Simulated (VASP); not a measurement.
```yaml
crystal:
  lattice:
    - [0.00000, 2.95138, 2.95138]
    - [2.95138, 0.00000, 2.95138]
    - [2.95138, 2.95138, 0.00000]
  atoms:
    - { symbol: Li, position: [0.00000, 0.00000, 0.00000] }
    - { symbol: I, position: [0.50000, 0.50000, 0.50000] }
```

Level of theory: PBEsol GGA, VASP's PBE PAW potentials (set 64) (plane waves; VASP). Numerical set-up: 600 eV cut-off, 8×8×8 Γ-centred mesh, Gaussian smearing of 0.050 eV, potentials Li_sv I.

Each relaxation starts from this cell; other phases were not tried.

Q: The cell is relaxed at 1 GPa. What happens?

A: The volume per atom goes from 25.71 to 24.68 Å³ (-4.0 %), and the cell becomes a = b = c = 5.8230 Å, α = β = γ = 90.00°, space group Fm-3m. The gap on the mesh goes from 4.32 to 4.32 eV.

Q: The cell is relaxed at 30 GPa. What happens?

A: The volume per atom goes from 25.71 to 16.12 Å³ (-37.3 %), and the cell becomes a = b = c = 5.0520 Å, α = β = γ = 90.00°, space group Fm-3m. The gap on the mesh goes from 4.32 to 3.37 eV.

Failed runs are left out, and for metals the shear rows, which the mesh's noise covers.

The compound is LiI in the rock salt structure.
